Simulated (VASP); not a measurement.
Method: LDA (Ceperley-Alder, Perdew-Zunger), VASP's LDA PAW potentials (set 64) (plane waves; VASP 6.6.1).

Input for VASP

File POSCAR:
```
GaSb
1
   -0.0000000000     3.0277524035     3.0277524035
    3.0277524035     0.0000000000     3.0277524035
    3.0277524035     3.0277524035    -0.0000000000
Ga Sb
1 1
Direct
  0.0000000000   0.0000000000   0.0000000000
  0.2500000000   0.2500000000   0.2500000000
```

File KPOINTS:
```
Automatic mesh
0
G
  7 7 7
```

### INCAR
```
! general
SYSTEM   =  GaSb
PREC     =  Accurate
ENCUT    =  520   ! plane-wave cut-off (eV)
LREAL    =  .FALSE.   ! projection in real space or not
LASPH    =  .TRUE.

! electronic loop
EDIFF    =  1E-6   ! SCF stop (eV)
NELM     =  100
ALGO     =  Normal
LMAXMIX  =  4

! smearing
ISMEAR   =  0   ! Gaussian
SIGMA    =  0.05   ! width (eV)

! ions
IBRION   =  2   ! conjugate gradients
NSW      =  60   ! most ionic steps
ISIF     =  3   ! ions, shape and volume
EDIFFG   =  -0.01

! output
LWAVE    =  .FALSE.
LCHARG   =  .FALSE.
```

POTCAR, in this order: Ga_d Sb (LDA.64 set). Program: vasp_std.

The resulting files:

**OUTCAR**
```
 ion  position               nearest neighbor table
   1  0.000  0.000  0.000-   2 2.62   2 2.62   2 2.62   2 2.62
   2  0.250  0.250  0.250-   1 2.62   1 2.62   1 2.62   1 2.62
  LATTYP: Found a face centered cubic cell.
 ALAT       =     6.0555048070
 Subroutine PRICEL returns:
 Original cell was already a primitive cell.
 Subroutine GETGRP returns: Found 24 space group operations
The static configuration has the point symmetry T_d .
The dynamic configuration has the point symmetry T_d .
 Subroutine INISYM returns: Found 24 space group operations
 Subroutine IBZKPT returns following result:
 Found     20 irreducible k-points:

 Following reciprocal coordinates:
            Coordinates               Weight
  0.000000  0.000000  0.000000      1.000000
  0.142857  0.000000  0.000000      8.000000
  0.285714  0.000000  0.000000      8.000000
  0.428571  0.000000  0.000000      8.000000
  0.142857  0.142857  0.000000      6.000000
  0.285714  0.142857  0.000000     24.000000
  0.428571  0.142857  0.000000     24.000000
 -0.428571  0.142857  0.000000     24.000000
 -0.285714  0.142857  0.000000     24.000000
 -0.142857  0.142857  0.000000     12.000000
  0.285714  0.285714  0.000000      6.000000
  0.428571  0.285714  0.000000     24.000000
 -0.428571  0.285714  0.000000     24.000000
 -0.285714  0.285714  0.000000     12.000000
  0.428571  0.428571  0.000000      6.000000
 -0.428571  0.428571  0.000000     12.000000
  0.428571  0.285714  0.142857     24.000000
 -0.428571  0.285714  0.142857     48.000000
 -0.428571  0.428571  0.142857     24.000000
 -0.285714  0.428571  0.142857     24.000000
   k-points           NKPTS =     20   k-points in BZ     NKDIM =     20   number of bands    NBANDS=     13
   number of dos      NEDOS =    301   number of ions     NIONS =      2
   total plane-waves  NPLWV =  32768
   dimension x,y,z NGX =    32 NGY =   32 NGZ =   32
   dimension x,y,z NGXF=    64 NGYF=   64 NGZF=   64
   ions per type =               1   1
   PREC   = accura    normal or accurate (medium, high low for compatibility)
   ISTART =      0    job   : 0-new  1-cont  2-samecut
   ICHARG =      2    charge: 1-file 2-atom 10-const
   ISPIN  =      1    spin polarized calculation?
   LNONCOLLINEAR =      F non collinear calculations
   LSORBIT =      F    spin-orbit coupling
   INIWAV =      1    electr: 0-lowe 1-rand  2-diag
   ENCUT  =  520.0 eV  38.22 Ry    6.18 a.u.   7.96  7.96  7.96*2*pi/ulx,y,z
   NELM   =    100;   NELMIN=  2; NELMDL= -5     # of ELM steps
   EDIFF  = 0.1E-05   stopping-criterion for ELM
   LREAL  =      F    real-space projection
   NLSPLINE    = F    spline interpolate recip. space projectors
   LMAXMIX     =    4 max onsite mixed and CHGCAR
   VOSKOWN=      0    Vosko Wilk Nusair interpolation
   EDIFFG = -.1E-01   stopping-criterion for IOM
   NSW    =     60    number of steps for IOM
   NBLOCK =      1;   KBLOCK =     60    inner block; outer block
   IBRION =      2    ionic relax: 0-MD 1-quasi-New 2-CG
   NFREE  =      1    steps in history (QN), initial steepest desc. (CG)
   ISIF   =      3    stress and relaxation
   ISYM   =      2    0-nonsym 1-usesym 2-fastsym
   TEIN   =    0.0    initial temperature
   TEBEG  =    0.0;   TEEND  =   0.0 temperature during run
   SMASS  =  -3.00    Nose mass-parameter (am)
   PSTRESS=    0.0 pullay stress
   NELECT =      18.0000    total number of electrons
   EFERMI =   0.00;   METHOD = LEGACY
   ISMEAR =     0;   SIGMA  =   0.05  broadening in eV -4-tet -1-fermi 0-gaus
   IALGO  =     38    algorithm
   LDIAG  =      T    sub-space diagonalisation (order eigenvalues)
   IMIX   =      4    mixing-type and parameters
     AMIX     =   0.40;   BMIX     =  1.00
     AMIX_MAG =   1.60;   BMIX_MAG =  1.00
...
```

### OSZICAR
```
       N       E                     dE             d eps       ncg     rms          rms(c)
DAV:   1     0.794050504082E+02    0.79405E+02   -0.86434E+03   520   0.173E+03
DAV:   2    -0.295246789434E+01   -0.82358E+02   -0.78579E+02   578   0.312E+02
DAV:   3    -0.868164048812E+01   -0.57292E+01   -0.57088E+01   630   0.745E+01
DAV:   4    -0.878597671203E+01   -0.10434E+00   -0.10429E+00   619   0.112E+01
DAV:   5    -0.878875035989E+01   -0.27736E-02   -0.27736E-02   644   0.162E+00    0.344E+00
DAV:   6    -0.869635077433E+01    0.92400E-01   -0.86152E-02   706   0.526E+00    0.200E+00
DAV:   7    -0.865864657078E+01    0.37704E-01   -0.65905E-02   575   0.219E+00    0.303E-01
DAV:   8    -0.865834259068E+01    0.30398E-03   -0.51484E-03   645   0.105E+00    0.952E-02
DAV:   9    -0.865841794126E+01   -0.75351E-04   -0.37608E-04   596   0.194E-01    0.348E-02
DAV:  10    -0.865841396746E+01    0.39738E-05   -0.19552E-05   641   0.422E-02    0.108E-02
DAV:  11    -0.865841740873E+01   -0.34413E-05   -0.39345E-06   575   0.211E-02    0.454E-03
DAV:  12    -0.865841738796E+01    0.20773E-07   -0.16817E-07   290   0.430E-03
   1 F= -.86584174E+01 E0= -.86583607E+01  d E =-.865842E+01
```

**OUTCAR**
```
------------------------ aborting loop because EDIFF is reached ----------------------------------------
  FORCE on cell =-STRESS in cart. coord.  units (eV):
  Direction    XX          YY          ZZ          XY          YZ          ZX
  --------------------------------------------------------------------------------------
  Total       -0.0087443     -0.0087443     -0.0087443      0.0000000     -0.0000000      0.0000000
  in kB       -0.2523749     -0.2523749     -0.2523749      0.0000000     -0.0000000      0.0000000
  external PRESSURE =      -0.2523749 kB  Pullay stress =       0.0000000 kB
  volume of cell :       55.51
      direct lattice vectors                 reciprocal lattice vectors
     0.000000000  3.027752404  3.027752404    -0.165138999  0.165138999  0.165138999
     3.027752404  0.000000000  3.027752404     0.165138999 -0.165138999  0.165138999
     3.027752404  3.027752404  0.000000000     0.165138999  0.165138999 -0.165138999
  FREE ENERGIE OF THE ION-ELECTRON SYSTEM (eV)
  ---------------------------------------------------
  free  energy   TOTEN  =        -8.6584173880 eV

  energy  without entropy=       -8.6583041120  energy(sigma->0) =       -8.65836075

 reached required accuracy - stopping structural energy minimisation
```
(Selected blocks of OUTCAR.)

The compound is GaSb in the zinc blende structure. It was relaxed first. The start is the result of an earlier pass.
